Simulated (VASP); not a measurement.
# WO₃: training a force field on the fly

WO₃, molecule in box, 4 atoms in the cell. PBE, machine-learned force field trained on the fly; PAW potentials O, W (PBE set).

## Input

INCAR.step1:
```
PREC = Normal
ENCUT = 400
EDIFF = 1E-5
LREAL = F
ALGO = Fast
NELMIN = 4
NELM = 100
ISYM = 0
ISMEAR = 0
SIGMA = 0.05
LWAVE = F
LCHARG = F
IBRION = 0
ISIF = 2
TEBEG = 300
POTIM = 0.7
RANDOM_SEED = 467982 0 0
MDALGO = 1
ANDERSEN_PROB = 0.1
NSW = 160
ML_LMLFF = T
ML_MODE = train
ML_CTIFOR = 1E-6
ML_WTSIF = 1E-10
ML_NMDINT = 1
ML_ICRITERIA = 0
```

INCAR.step2:
```
PREC = Normal
ENCUT = 400
EDIFF = 1E-5
LREAL = F
ALGO = Fast
NELMIN = 4
NELM = 100
ISYM = 0
ISMEAR = 0
SIGMA = 0.05
LWAVE = F
LCHARG = F
IBRION = 0
ISIF = 2
TEBEG = 180
POTIM = 0.7
RANDOM_SEED = 50986 0 0
MDALGO = 3
LANGEVIN_GAMMA = 10 10
NSW = 2500
TEEND = 375
ML_LMLFF = T
ML_MODE = train
ML_CTIFOR = 0.02
ML_WTSIF = 1E-10
ML_NMDINT = 2
```

INCAR.step3:
```
PREC = Normal
ENCUT = 400
EDIFF = 1E-5
LREAL = F
ALGO = Fast
NELMIN = 4
NELM = 100
ISYM = 0
ISMEAR = 0
SIGMA = 0.05
LWAVE = F
LCHARG = F
ML_LMLFF = T
ML_MODE = refit
```

INCAR.step4:
```
PREC = Normal
ENCUT = 400
ISYM = 0
ISMEAR = 0
SIGMA = 0.05
LWAVE = F
LCHARG = F
ML_LMLFF = T
ML_MODE = run
NWRITE = 2
IBRION = -1
NSW = 0
```

INCAR.step5:
```
PREC = Normal
ENCUT = 400
EDIFF = 1E-5
LREAL = F
ALGO = Fast
NELMIN = 4
NELM = 100
ISYM = 0
ISMEAR = 0
SIGMA = 0.05
LWAVE = F
LCHARG = F
```

INCAR.step6:
```
PREC = Normal
ENCUT = 400
ISYM = 0
ISMEAR = 0
SIGMA = 0.05
LWAVE = F
LCHARG = F
ML_LMLFF = T
ML_MODE = run
NWRITE = 0
IBRION = 2
NSW = 300
EDIFFG = -2E-4
ISIF = 2
```

INCAR.step9:
```
PREC = Normal
ENCUT = 400
ISYM = 0
ISMEAR = 0
SIGMA = 0.05
LWAVE = F
LCHARG = F
ML_LMLFF = T
ML_MODE = run
NWRITE = 0
IBRION = 5
NFREE = 2
POTIM = 0.01
NSW = 1
```

KPOINTS:
```
k-points
0
Gamma
  1 1 1
```

POSCAR.step1:
```
WO3
1.0
    7.5000000000      0.0000000000      0.0000000000
    0.0000000000      8.5000000000      0.0000000000
    0.0000000000      0.0000000000      9.0000000000
O W
3 1
Direct
    0.4243666700      0.5336588300      0.6461833300
    0.5989266700      0.3679529500      0.4251944500
    0.4010733300      0.6320470500      0.3538166700
    0.4071799900      0.4690823500      0.4661611200
```

Commands (each step's output is kept before the next begins):
```
cat potpaw_PBE.64/O/POTCAR potpaw_PBE.64/W/POTCAR > POTCAR
cp INCAR.step1 INCAR
cp POSCAR.step1 POSCAR
mpirun -np 4 vasp_gam > vasp.out
cp ML_ABN ../ML_AB
cp CONTCAR POSCAR
cp ../ML_AB ML_AB
cp INCAR.step2 INCAR
mpirun -np 4 vasp_gam > vasp.out
cp ML_ABN ../ML_AB
cp CONTCAR POSCAR
cp ../ML_AB ML_AB
cp INCAR.step3 INCAR
mpirun -np 4 vasp_gam > vasp.out
cp ML_FFN ../ML_FF
cp ../ML_FF ML_FF
rm ML_AB
cp INCAR.step4 INCAR
mpirun -np 4 vasp_gam > vasp.out
cp INCAR.step5 INCAR
mpirun -np 4 vasp_gam > vasp.out
cp INCAR.step6 INCAR
mpirun -np 4 vasp_gam > vasp.out
cp CONTCAR ../POSCAR.min
cp CONTCAR POSCAR
cp INCAR.step5 INCAR
mpirun -np 4 vasp_gam > vasp.out
cp INCAR.step4 INCAR
mpirun -np 4 vasp_gam > vasp.out
cp INCAR.step9 INCAR
mpirun -np 4 vasp_gam > vasp.out
# HESSEMAT: energy, positions and Cartesian Hessian from this step
cp HESSEMAT ../HESSEMAT
```

## Result

- Force error of the fit (eV/Å): 0.059
- Energy error of the fit (eV/atom): 0.0013
- DFT steps: 166

The training runs are MD at 180 to 375 K, 1.9 ps in all.

Between the relaxed minimum and a frame of the training run, the force field gives 0.204 eV and DFT 0.012 eV.

So the force field is off by 0.19 eV there.

ML_LOGFILE.step1:
```
# STATUS This line describes the overall status of each step.
# STATUS
# STATUS nstep ..... MD time step or input structure counter
# STATUS state ..... One-word description of step action
# STATUS             - "accurate"  (1) : Errors are low, force field is used
# STATUS             - "threshold" (2) : Errors exceeded threshold, structure is sampled from ab initio
# STATUS             - "learning"  (3) : Stored configurations are used for training force field
# STATUS             - "critical"  (4) : Errors are high, ab initio sampling and learning is enforced
# STATUS             - "predict"   (5) : Force field is used in prediction mode only, no error checking
# STATUS             - "predfast"  (6) : Prediction mode only, no error checking, no error estimates
# STATUS             - "interval"  (7) : Errors exceeded threshold, but too close to last sampling (ML_NMDINT)
# STATUS is ........ Integer representation of above one-word description (integer in parenthesis)
# STATUS doabin .... Perform ab initio calculation (T/F)
# STATUS iff ....... Force field available (T/F, False after startup hints to possible convergence problems)
[... 34 lines left out ...]
BEEF                  157   7.52992395E-06   2.76858945E-03   1.37079211E-03   1.00000000E-06   1.66070206E-01   1.04675675E-01
BEEF                  158   7.55408994E-06   2.83910344E-03   1.41032814E-03   1.00000000E-06   1.72213425E-01   1.07424050E-01
BEEF                  159   7.41934359E-06   2.81208431E-03   1.40705763E-03   1.00000000E-06   1.74578443E-01   1.07906283E-01
BEEF                  160   7.21575515E-06   2.77854155E-03   1.39667515E-03   1.00000000E-06   1.70124468E-01   1.06522178E-01
ERR                   157   1.17514504E-04   1.56951538E-02   4.43636862E+00
ERR                   158   1.19352979E-04   1.59775534E-02   4.52044537E+00
ERR                   159   1.20148867E-04   1.60490448E-02   4.48177715E+00
ERR                   160   1.18002566E-04   1.59872988E-02   4.51005507E+00
```

ML_LOGFILE.step2:
```
# STATUS This line describes the overall status of each step.
# STATUS
# STATUS nstep ..... MD time step or input structure counter
# STATUS state ..... One-word description of step action
# STATUS             - "accurate"  (1) : Errors are low, force field is used
# STATUS             - "threshold" (2) : Errors exceeded threshold, structure is sampled from ab initio
# STATUS             - "learning"  (3) : Stored configurations are used for training force field
# STATUS             - "critical"  (4) : Errors are high, ab initio sampling and learning is enforced
# STATUS             - "predict"   (5) : Force field is used in prediction mode only, no error checking
# STATUS             - "predfast"  (6) : Prediction mode only, no error checking, no error estimates
# STATUS             - "interval"  (7) : Errors exceeded threshold, but too close to last sampling (ML_NMDINT)
# STATUS is ........ Integer representation of above one-word description (integer in parenthesis)
# STATUS doabin .... Perform ab initio calculation (T/F)
# STATUS iff ....... Force field available (T/F, False after startup hints to possible convergence problems)
[... 30 lines left out ...]
SPRSC                   0       160       160 O         37        36 W         14        14
SPRSC                1437       165       165 O         49        42 W         19        17
BEEF                 2497   6.60033207E-05   5.20597026E-03   2.53471611E-03   2.00000000E-02   1.08090539E-01   6.07714516E-02
BEEF                 2498   6.45296993E-05   5.05082619E-03   2.45475505E-03   2.00000000E-02   1.08194796E-01   6.08173616E-02
BEEF                 2499   6.32815412E-05   4.93166124E-03   2.39350343E-03   2.00000000E-02   1.08298297E-01   6.08815406E-02
BEEF                 2500   6.21038378E-05   4.85034865E-03   2.35206347E-03   2.00000000E-02   1.08430273E-01   6.09734280E-02
ERR                     0   1.18041009E-04   1.58872536E-02   4.52058325E+00
ERR                  1437   1.22481007E-04   1.49629705E-02   3.97464242E+00
```

ML_LOGFILE.step3:
```
# STATUS This line describes the overall status of each step.
# STATUS
# STATUS nstep ..... MD time step or input structure counter
# STATUS state ..... One-word description of step action
# STATUS             - "accurate"  (1) : Errors are low, force field is used
# STATUS             - "threshold" (2) : Errors exceeded threshold, structure is sampled from ab initio
# STATUS             - "learning"  (3) : Stored configurations are used for training force field
# STATUS             - "critical"  (4) : Errors are high, ab initio sampling and learning is enforced
# STATUS             - "predict"   (5) : Force field is used in prediction mode only, no error checking
# STATUS             - "predfast"  (6) : Prediction mode only, no error checking, no error estimates
# STATUS             - "interval"  (7) : Errors exceeded threshold, but too close to last sampling (ML_NMDINT)
# STATUS is ........ Integer representation of above one-word description (integer in parenthesis)
# STATUS doabin .... Perform ab initio calculation (T/F)
# STATUS iff ....... Force field available (T/F, False after startup hints to possible convergence problems)
[... 19 lines left out ...]
# BEEF bee_max_stress ... Bayesian error estimate of stresses (max) (kB)
# BEEF bee_ave_stress ... Bayesian error estimate of stresses (average) (kB)
# BEEF              nstep       bee_energy    bee_max_force    bee_ave_force        threshold   bee_max_stress   bee_ave_stress
# BEEF                  2                3                4                5                6                7                8
# SPRSC This line shows the results of sparsification regarding the number
# SPRSC of reference structures and local reference configurations.
# SPRSC
STATUS                  0  learning  3      T      F         0         0
STATUS                  1  accurate  1      F      T         1         1
SPRSC                   0       165       165 O         42        42 W         17        17
ERR                     0   1.27422386E-03   5.92070995E-02   3.46099990E-01
```

Limits: the refit leaves out ML_WTSIF, which the training sets, so it also fits the stress of the vacuum and its force errors grow; set it there too.

VASP 6.6.1 took 192 s on 4 cores (Intel Xeon Platinum 8488C (Sapphire Rapids)), a shared host.
